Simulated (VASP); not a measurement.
# GeSe (strained rocksalt): one PBE single-point calculation in two programs

```
CELL_PARAMETERS angstrom
-0.10080 2.79442 2.79442
2.79442 -0.10080 2.79442
2.79442 2.79442 -0.10080
ATOMIC_POSITIONS crystal
Ge 0.00000 0.00000 0.00000
Se 0.50000 0.50000 0.50000
```

Datasets and cutoffs are each program's own. VASP's cell holds 20 valence electrons and the unnamed code's 30. The unnamed code's stress includes a Pulay correction; VASP's doesn't.

Cutoffs: 520 eV in VASP, 420 eV in the unnamed code. k meshes: 8×8×8 and 8×8×8.

|  | VASP | unnamed code |
| --- | --- | --- |
| gap between bands v and c | -0.36 eV (bands overlap: a metal) | -0.36 eV (bands overlap: a metal) |
| least direct gap | 0.00 eV | 0.00 eV |
| pressure | -0.8 GPa | -0.8 GPa |

Band v is the last that the valence electrons fill when counted band by band, and c is the next. Levels in eV from the top of v, the unnamed code:

```
point    v−1      v      c   c+1
    Γ  -2.48  -1.96   3.74  3.94
    X  -4.28  -3.86   2.90  5.18
    K  -3.73  -3.08   3.26  3.27
    L  -2.26  -0.37  -0.36  0.32
    W  -5.33  -1.05   0.99  5.21
```

VASP:

```tsv
point	v−1	v	c	c+1
Γ	-2.48	-1.96	3.74	3.94
X	-4.28	-3.86	2.90	5.18
K	-3.73	-3.08	3.26	3.27
L	-2.26	-0.36	-0.36	0.31
W	-5.33	-1.04	0.98	5.21
```

Run time: the PBE single point behind this (2 atoms in its input) took 50 s of wall time on one MPI rank of Intel Xeon Platinum 8488C. The command was `mpirun -np 1 vasp_std`. The host was shared with other jobs, which can slow a run.
